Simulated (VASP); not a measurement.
# TiAu (Fm-3m) in VASP: notebook

The runs below take TiAu through single point, with PBEsol.

All numbers are computed with VASP 6.6.1; they aren't measurements. Logs are shortened: lines on timing, memory, paths and dates and some standing lists are left out, and cuts for length are marked.

## Step 1: The structure

It takes space group Fm-3m (No. 225, cubic). Conventional cell: a = 5.268 Å, b = 5.268 Å, c = 5.268 Å, α = 90.00°, β = 90.00°, γ = 90.00°. Ti (site symmetry m-3m) has 6 Au at 2.63 Å as nearest neighbours. Au (site symmetry m-3m) is surrounded by 6 Ti at 2.63 Å.

The cell was built by a generator and needn't be a form met in nature.

## Step 2: Single point, PBEsol

Input file INCAR:

```
  PREC = Accurate
  ENCUT = 520
  EDIFF = 1E-7
  ISMEAR = 0
  SIGMA = 0.1
  LREAL = False
  LASPH = True
  NELM = 60
  ALGO = Normal
  ISIF = 2
  LWAVE = False
  LCHARG = False
  GGA = PS
  NBANDS = 18
```

Input file KPOINTS:

```
Automatic mesh
0
Gamma
  8 8 8
```

Input file POSCAR:

```
TiAu
1.0
    0.0000000000      2.6342147452      2.6342147452
    2.6342147452      0.0000000000      2.6342147452
    2.6342147452      2.6342147452      0.0000000000
Ti Au
1 1
Direct
    0.0000000000      0.0000000000      0.0000000000
    0.5000000000      0.5000000000      0.5000000000
```

Potentials or basis: VASP PAW PBE potentials, release 64 (Ti_sv, Au).

On the command line:

```console
> cat potpaw_PBE.64/Ti_sv/POTCAR potpaw_PBE.64/Au/POTCAR > POTCAR
> mpirun -np 1 vasp_std > vasp.out
```

OUTCAR:

```text
PREC = Accurate
   ENCUT = 520
   EDIFF = 1E-7
   ISMEAR = 0
   LREAL = False
   LASPH = True
   NELM = 60
   ISIF = 2
   GGA = PS

 ion  position               nearest neighbor table
   1  0.000  0.000  0.000-   2 2.63   2 2.63   2 2.63   2 2.63   2 2.63   2 2.63
   2  0.500  0.500  0.500-   1 2.63   1 2.63   1 2.63   1 2.63   1 2.63   1 2.63

  LATTYP: Found a face centered cubic cell.
 ALAT       =     5.2684294904

  Lattice vectors:

 A1 = (   0.0000000000,   2.6342147452,   2.6342147452)
 A2 = (   2.6342147452,   0.0000000000,   2.6342147452)
 A3 = (   2.6342147452,   2.6342147452,   0.0000000000)

Analysis of symmetry for initial positions (statically):
=====================================================================
 Subroutine PRICEL returns:
 Original cell was already a primitive cell.

 Routine SETGRP: Setting up the symmetry group for a
 face centered cubic supercell.

 Subroutine GETGRP returns: Found 48 space group operations
 (whereof 48 operations were pure point group operations)
 out of a pool of 48 trial point group operations.

The static configuration has the point symmetry O_h .

Analysis of symmetry for dynamics (positions and initial velocities):
=====================================================================
 Subroutine PRICEL returns:
 Original cell was already a primitive cell.

 Routine SETGRP: Setting up the symmetry group for a
 face centered cubic supercell.

 Subroutine GETGRP returns: Found 48 space group operations
 (whereof 48 operations were pure point group operations)
 out of a pool of 48 trial point group operations.

The dynamic configuration has the point symmetry O_h .

 Subroutine INISYM returns: Found 48 space group operations
 (whereof 48 operations are pure point group operations),
 and found     1 'primitive' translations

----------------------------------------------------------------------------------------

                                     Primitive cell

  volume of cell :      36.5581

  direct lattice vectors                    reciprocal lattice vectors
     0.000000000  2.634214745  2.634214745    -0.189809886  0.189809886  0.189809886
     2.634214745  0.000000000  2.634214745     0.189809886 -0.189809886  0.189809886
     2.634214745  2.634214745  0.000000000     0.189809886  0.189809886 -0.189809886

  length of vectors
     3.725342219  3.725342219  3.725342219     0.328760366  0.328760366  0.328760366

  position of ions in fractional coordinates (direct lattice)
     0.000000000  0.000000000  0.000000000
     0.500000000  0.500000000  0.500000000
[... 72 lines left out ...]
   LNONCOLLINEAR =      F non collinear calculations
   LSORBIT =      F    spin-orbit coupling
   LASPH  =      T    aspherical Exc in radial PAW
   ENCUT  =  520.0 eV  38.22 Ry    6.18 a.u.   6.93  6.93  6.93*2*pi/ulx,y,z
   NELM   =     60;   NELMIN=  2; NELMDL= -5     # of ELM steps
   EDIFF  = 0.1E-06   stopping-criterion for ELM
   LREAL  =      F    real-space projection
   EDIFFG = 0.1E-05   stopping-criterion for IOM
   NSW    =      0    number of steps for IOM
   IBRION =     -1    ionic relax: 0-MD 1-quasi-New 2-CG
   NFREE  =      0    steps in history (QN), initial steepest desc. (CG)
   ISIF   =      2    stress and relaxation
   ISYM   =      2    0-nonsym 1-usesym 2-fastsym
   POTIM  = 0.5000    time-step for ionic-motion
   TEBEG  =    0.0;   TEEND  =   0.0 temperature during run
   PSTRESS=    0.0 pullay stress
   NELECT =      23.0000    total number of electrons
   NUPDOWN=      -1.0000    fix difference up-down
   EMIN   =  10.00;   EMAX   =-10.00  energy-range for DOS
   EFERMI =   0.00;   METHOD = LEGACY
   ISMEAR =     0;   SIGMA  =   0.10  broadening in eV -4-tet -1-fermi 0-gaus
   EFERMI_NEDOS =   21; number of points for ismear=-14 and -15
   IALGO  =     38    algorithm
   IMIX   =      4    mixing-type and parameters
     AMIX     =   0.40;   BMIX     =  1.00
     AMIX_MAG =   1.60;   BMIX_MAG =  1.00
  volume/ion in A,a.u.               =      18.28       123.35
  Fermi-wavevector in a.u.,A,eV,Ry     =   1.402780  2.650870 26.773436  1.967792
  Thomas-Fermi vector in A             =   2.525508
   LORBIT       =      0    0 simple, 1 ext, 2 COOP (PROOUT), +10 PAW based schemes
   GGA     = PS    functional components
   LHFCALC =     F    Hartree Fock is set to
   AEXX    =    0.0000 exact exchange contribution
   IVDW    =     0    specifies the selected vdW correction
   LEPSILON=     F    determine dielectric tensor
   LRPA    =     F    only Hartree local field effects (RPA)
 non-spin polarized calculation
 Gauss-broadening in eV      SIGMA  =   0.10
  energy-cutoff  :      520.00
  volume of cell :       36.56
 maximum number of plane-waves:       995
   NGX = 13   NGY = 13   NGZ = 13

 number of electron      23.0000007 magnetization

 Free energy of the ion-electron system (eV)
  ---------------------------------------------------
  ext. energy  EPLUGINS =         0.00000000
  ---------------------------------------------------
  free energy    TOTEN  =       -12.20068987 eV

  energy without entropy =      -12.18406352  energy(sigma->0) =      -12.19237669

 E-fermi :   8.4672     XC(G=0): -11.8531

 val. band max:        8.4609000418   @ k =  -0.2500   0.3750   0.1250
 cond. band min:       8.4746636371   @ k =  -0.3750   0.3750   0.1250
 fundamental gap:      0.0137635953
 Fermi energy:         8.4671719706

 k-point     1 :       0.0000    0.0000    0.0000
  band No.  band energies     occupation
      1     -48.8231      2.00000
      2     -25.1490      2.00000
      3     -25.1490      2.00000
      4     -25.1490      2.00000
      5       0.1667      2.00000
      6       2.4032      2.00000
[... 481 lines left out ...]
      5       2.5633      2.00000
      6       2.8153      2.00000
[... 10 lines left out ...]
     17      15.0739      0.00000
     18      15.7471      0.00000

 [... further k-points ...]
[... 5 lines left out ...]
  --------------------------------------------------------------------------------------
  -------------------------------------------------------------------------------------
  Total        0.5683701      0.5683701      0.5683701     -0.0000000     -0.0000000      0.0000000
  in kB       24.9091149     24.9091149     24.9091149     -0.0000000     -0.0000000      0.0000000
  external PRESSURE =      24.9091149 kB  Pullay stress =       0.0000000 kB

 VOLUME and BASIS-vectors are now :
 -----------------------------------------------------------------------------
  energy-cutoff  :      520.00
  volume of cell :       36.56
      direct lattice vectors                 reciprocal lattice vectors
     0.000000000  2.634214745  2.634214745    -0.189809886  0.189809886  0.189809886
     2.634214745  0.000000000  2.634214745     0.189809886 -0.189809886  0.189809886
     2.634214745  2.634214745  0.000000000     0.189809886  0.189809886 -0.189809886

 POSITION                                       TOTAL-FORCE (eV/Angst)
 -----------------------------------------------------------------------------------
      0.00000      0.00000      0.00000        -0.000000     -0.000000     -0.000000
      2.63421      2.63421      2.63421         0.000000      0.000000      0.000000
 -----------------------------------------------------------------------------------
    total drift:                                0.000000      0.000000      0.000000

  FREE ENERGIE OF THE ION-ELECTRON SYSTEM (eV)
  ---------------------------------------------------
  free  energy   TOTEN  =       -12.2006898728 eV

  energy  without entropy=      -12.1840635156  energy(sigma->0) =      -12.19237669
```

It took 20 s on 1 thread of AMD EPYC 7R13 (Zen 3), shared host; peak memory 0.14 GiB.

What came out:

| Property | Result |
| --- | --- |
| Free energy | -12.2007 eV |
| Pressure | 2.5 GPa |
| Band gap on the k mesh | none (metal or under the smearing width) |

Caveat: the PAW data sets were made with another functional, which shifts forces and pressure a little.

## Step 3: Single point, PBEsol

This run uses another cell than the first one, of 18.65 Å³/atom, 1.020 times its volume.

Input file INCAR:

```
SYSTEM = TiAu
PREC = Accurate
ENCUT = 520
EDIFF = 1E-7
ISMEAR = 0
SIGMA = 0.1
LREAL = .False.
LASPH = .True.
NELM = 100
ALGO = Normal
ISIF = 2
LWAVE = .False.
LCHARG = .False.
GGA = PS
NBANDS = 18
```

Input file KPOINTS:

```
regular mesh
0
Gamma
  8 8 8
  0 0 0
```

Input file POSCAR:

```
TiAu
1.0
    0.0000000000      2.6520140334      2.6520140334
    2.6520140334      0.0000000000      2.6520140334
    2.6520140334      2.6520140334      0.0000000000
Ti Au
1 1
Direct
    0.0000000000      0.0000000000      0.0000000000
    0.5000000000      0.5000000000      0.5000000000
```

Potentials or basis: VASP PAW PBE potentials, release 64 (Ti_sv, Au).

On the command line:

```console
> cat potpaw_PBE.64/Ti_sv/POTCAR potpaw_PBE.64/Au/POTCAR > POTCAR
> mpirun -np 1 vasp_std > vasp.out
```

OUTCAR:

```text
SYSTEM = TiAu
   PREC = Accurate
   ENCUT = 520
   EDIFF = 1E-7
   ISMEAR = 0
   LREAL = .False.
   LASPH = .True.
   NELM = 100
   ISIF = 2
   GGA = PS

 ion  position               nearest neighbor table
   1  0.000  0.000  0.000-   2 2.65   2 2.65   2 2.65   2 2.65   2 2.65   2 2.65
   2  0.500  0.500  0.500-   1 2.65   1 2.65   1 2.65   1 2.65   1 2.65   1 2.65

  LATTYP: Found a face centered cubic cell.
 ALAT       =     5.3040280668

  Lattice vectors:

 A1 = (   0.0000000000,   2.6520140334,   2.6520140334)
 A2 = (   2.6520140334,   0.0000000000,   2.6520140334)
 A3 = (   2.6520140334,   2.6520140334,   0.0000000000)

Analysis of symmetry for initial positions (statically):
=====================================================================
 Subroutine PRICEL returns:
 Original cell was already a primitive cell.

 Routine SETGRP: Setting up the symmetry group for a
 face centered cubic supercell.

 Subroutine GETGRP returns: Found 48 space group operations
 (whereof 48 operations were pure point group operations)
 out of a pool of 48 trial point group operations.

The static configuration has the point symmetry O_h .
[... 155 lines left out ...]
  ext. energy  EPLUGINS =         0.00000000
  ---------------------------------------------------
  free energy    TOTEN  =       -12.20640292 eV

  energy without entropy =      -12.18934016  energy(sigma->0) =      -12.19787154

 E-fermi :   8.2063     XC(G=0): -11.7464

 val. band max:        8.2021456891   @ k =  -0.2500   0.3750   0.1250
 cond. band min:       8.2111151473   @ k =  -0.3750   0.3750   0.1250
 fundamental gap:      0.0089694582
 Fermi energy:         8.2063301877

 k-point     1 :       0.0000    0.0000    0.0000
  band No.  band energies     occupation
      1     -49.1167      2.00000
      2     -25.4393      2.00000
      3     -25.4393      2.00000
      4     -25.4393      2.00000
      5       0.0331      2.00000
      6       2.2578      2.00000
[... 481 lines left out ...]
      5       2.4105      2.00000
      6       2.6446      2.00000
[... 10 lines left out ...]
     17      14.6796      0.00000
     18      15.3471      0.00000

 [... further k-points ...]
[... 5 lines left out ...]
  --------------------------------------------------------------------------------------
  -------------------------------------------------------------------------------------
  Total       -0.0405686     -0.0405686     -0.0405686     -0.0000000      0.0000000      0.0000000
  in kB       -1.7423791     -1.7423791     -1.7423791     -0.0000000      0.0000000      0.0000000
  external PRESSURE =      -1.7423791 kB  Pullay stress =       0.0000000 kB

 VOLUME and BASIS-vectors are now :
 -----------------------------------------------------------------------------
  energy-cutoff  :      520.00
  volume of cell :       37.30
      direct lattice vectors                 reciprocal lattice vectors
     0.000000000  2.652014033  2.652014033    -0.188535956  0.188535956  0.188535956
     2.652014033  0.000000000  2.652014033     0.188535956 -0.188535956  0.188535956
     2.652014033  2.652014033  0.000000000     0.188535956  0.188535956 -0.188535956

 POSITION                                       TOTAL-FORCE (eV/Angst)
 -----------------------------------------------------------------------------------
      0.00000      0.00000      0.00000         0.000000     -0.000000      0.000000
      2.65201      2.65201      2.65201        -0.000000      0.000000     -0.000000
 -----------------------------------------------------------------------------------
    total drift:                                0.000000      0.000000      0.000000

  FREE ENERGIE OF THE ION-ELECTRON SYSTEM (eV)
  ---------------------------------------------------
  free  energy   TOTEN  =       -12.2064029169 eV

  energy  without entropy=      -12.1893401579  energy(sigma->0) =      -12.19787154
```

Run time: 22 s. Hardware: 1 thread of AMD EPYC 7R13 (Zen 3), shared host; peak memory 0.14 GiB.

What came out:

```yaml
Free_energy: -12.2064 eV
Pressure: -0.2 GPa
Band_gap_on_the_k_mesh: none (metal or under the smearing width)
```

Caveat: the PAW data sets were made with another functional, which shifts forces and pressure a little. The run has no spin-orbit coupling, so splittings on Au are missing.

(Part 1 of 2 ends here.)
